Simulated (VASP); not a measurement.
VASP runs on Yb (fcc) share one base input (PBE GGA, plane waves, VASP's PBE PAW potentials (set 64)) and change the settings named in each case.

**KPOINTS**
```
Automatic mesh
0
Gamma
10 10 10
0 0 0
```

**INCAR**
```
! general
SYSTEM =Yb
PREC   =Accurate
ENCUT  =400
LREAL  =.False.
LASPH  =.True.

! electronic loop
EDIFF  =1E-6
NELM   =100
ALGO   =Normal
LMAXMIX=6

! smearing
ISMEAR =1
SIGMA  =0.1

! functional
GGA    =PE

! ions
ISIF   =2

! output
LWAVE  =.False.
LCHARG =.False.
```

**POSCAR**
```
Yb
1
    0.0000000000     2.7400000000     2.7400000000
    2.7400000000     0.0000000000     2.7400000000
    2.7400000000     2.7400000000     0.0000000000
Yb
1
Direct
  0.0000000000   0.0000000000   0.0000000000
```

POTCAR, in this order: Yb_2 (PBE.64 set). Program: vasp_std.

```
change                      E(σ→0) (eV/atom)  −TS (eV)
--------------------------  ----------------  --------
base run                             -1.4623   -0.0006
ISMEAR = 2, SIGMA = 0.01             -1.4621    0.0000
ISMEAR = 0, SIGMA = 0.05             -1.4621   -0.0020
ISMEAR = 0, SIGMA = 0.3                  [?]       [?]
SIGMA = 0.02                         -1.4622    0.0002
ISMEAR = 2, SIGMA = 0.3              -1.4631   -0.0046
SIGMA = 0.05                         -1.4619   -0.0004
ISMEAR = -5, SIGMA removed           -1.4616    0.0000
ISMEAR = -4, SIGMA removed           -1.4602    0.0000
```

Task: Fill in the missing entries.

Result: 
- ISMEAR = 0, SIGMA = 0.3, E(σ→0) (eV/atom): -1.4657
- ISMEAR = 0, SIGMA = 0.3, −TS (eV): -0.0401

The 4f electrons are frozen in the core of the Yb_2 potential as a filled, non-magnetic shell, so the 4f levels are missing from the bands.

Left out are runs that ran out of time, are held back, or changed the cell or the kind of run, fixed moments of cells without a moment, rows past the twelfth, gaps on odd meshes, pressures of charged cells and columns that move by less than the noise.

The compound is Yb in the fcc structure. The cell was not relaxed at this level.
